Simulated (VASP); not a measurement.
VASP ran on this input.

INCAR:
```
SYSTEM = CoAl
PREC = Accurate
ENCUT = 400
EDIFF = 1E-6
NELM = 100
ALGO = Normal
LREAL = .FALSE.
LASPH = .TRUE.
ISMEAR = 1
SIGMA = 0.1
GGA = PE
LMAXMIX = 4
LWAVE = .FALSE.
LCHARG = .FALSE.
ISIF = 2
LSORBIT = .TRUE.
MAGMOM = 0 0 0 0 0 0
GGA_COMPAT = .FALSE.
```

File POSCAR:
```
CoAl
1
    2.9172000000     0.0000000000     0.0000000000
    0.0000000000     2.9172000000     0.0000000000
    0.0000000000     0.0000000000     2.9172000000
Al Co
1 1
Direct
  0.5000000000   0.5000000000   0.5000000000
  0.0000000000   0.0000000000   0.0000000000
```

File KPOINTS:
```
Automatic mesh
0
Gamma
9 9 9
0 0 0
```

POTCAR, in this order: Al Co (PBE.64 set). Program: vasp_std.

The run wrote:

File standard output:
```
 POSCAR found type information on POSCAR AlCo
 POSCAR found :  2 types and       2 ions
 Reading from existing POTCAR

 -----------------------------------------------------------------------------
|                                                                             |
|     EEEEEEE  RRRRRR   RRRRRR   OOOOOOO  RRRRRR      ###     ###     ###     |
|     E        R     R  R     R  O     O  R     R     ###     ###     ###     |
|     E        R     R  R     R  O     O  R     R     ###     ###     ###     |
|     EEEEE    RRRRRR   RRRRRR   O     O  RRRRRR       #       #       #      |
|     E        R   R    R   R    O     O  R   R                               |
|     E        R    R   R    R   O     O  R    R      ###     ###     ###     |
|     EEEEEEE  R     R  R     R  OOOOOOO  R     R     ###     ###     ###     |
|                                                                             |
|     ERROR: Noncollinear calculations require that VASP is compiled          |
|     without the flag -DNGXhalf and-DNGZhalf.                                |
|     You probably tried to run a noncollinear calculation                    |
|     (LNONCOLLINEAR=T) with the executable vasp_std. Use vasp_ncl            |
|     instead!                                                                |
|                                                                             |
|       ---->  I REFUSE TO CONTINUE WITH THIS SICK JOB ... BYE!!! <----       |
|                                                                             |
 -----------------------------------------------------------------------------
```

Q: Read the log: what went wrong, and how is it fixed?

A: The cause: LSORBIT needs the non-collinear program vasp_ncl. VASP stops with an error: ERROR: Noncollinear calculations require that VASP is compiled without the flag -DNGXhalf and-DNGZhalf. You probably tried to run a noncollinear calculation (LNONCOLLINEAR=T) with the executable vasp_std. Use vasp_ncl instead! ----> I REFUSE TO CONTINUE WITH THIS SICK JOB ... BYE!!! <---- To mend it, run vasp_ncl.

The mended run (PBE GGA with spin-orbit coupling, plane waves, VASP's PBE PAW potentials (set 64)) converges, and its OSZICAR ends with
```
   1 F= -.11942887E+02 E0= -.11943284E+02  d E =0.119038E-02  mag=    -0.0000    -0.0000     0.0000
```

The compound is CoAl in the CsCl type structure. The cell was not relaxed at this level. The run is non-collinear and started from zero moments, so no magnetic state was tried.
